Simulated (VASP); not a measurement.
VASP input:

File KPOINTS:
```
Automatic mesh
0
Gamma
9 9 9
0 0 0
```

POSCAR:
```
Sn
1.0
  0.0000000000   3.2958754876   3.2958754876
  3.2958754876   0.0000000000   3.2958754876
  3.2958754876   3.2958754876   0.0000000000
Sn
2
Cartesian
  0.0000000000   0.0000000000   0.0000000000
  1.6479377438   1.6479377438   1.6479377438
```

### INCAR
```
! general
SYSTEM =Sn
PREC   =Accurate
ENCUT  =520   ! plane-wave cut-off (eV)
LREAL  =.FALSE.
LASPH  =.TRUE.   ! aspherical one-centre terms

! electronic loop
EDIFF  =1E-7   ! SCF stop (eV)
NELM   =100
ALGO   =Normal   ! blocked Davidson
LMAXMIX=4

! smearing
ISMEAR =1   ! Methfessel-Paxton
SIGMA  =0.1   ! width (eV)

! functional
GGA    =RP   ! RPBE

! ions
ISIF   =2

! output
LWAVE  =.FALSE.
LCHARG =.FALSE.
```

POTCAR, in this order: Sn_d (PBE.64 set). Program: vasp_std.

Write an equivalent input for Quantum ESPRESSO's pw.x.

One equivalent input (not run):
```
&CONTROL
  calculation = 'scf'
  pseudo_dir = './pseudo'
  outdir = './out'
  tprnfor = .true.
  tstress = .true.
/
&SYSTEM
  ibrav = 0
  nat = 2
  ntyp = 1
  ecutwfc = 72
  occupations = 'smearing'
  smearing = 'methfessel-paxton'
  degauss = 0.00735
  input_dft = 'rpbe'
/
&ELECTRONS
  conv_thr = 7.3e-09
  electron_maxstep = 100
/
ATOMIC_SPECIES
  Sn 118.710 Sn.upf
CELL_PARAMETERS angstrom
     0.0000000    3.2958755    3.2958755
     3.2958755    0.0000000    3.2958755
     3.2958755    3.2958755    0.0000000
ATOMIC_POSITIONS crystal
  Sn   0.0000000  0.0000000  0.0000000
  Sn   0.2500000  0.2500000  0.2500000
K_POINTS automatic
  9 9 9 0 0 0
```
The two are equivalent in intent, not identical: the potentials are each code's own (VASP's PAW set, PseudoDojo norm-conserving files in pw.x), so ENCUT and ecutwfc are chosen apart and not converted; conv_thr bounds pw.x's estimated SCF error, while EDIFF bounds the energy change between steps.

The compound is Sn in the diamond structure, grey tin, stable below 13 °C. This cell is one point of a volume scan, at 0.94 of the reference volume.
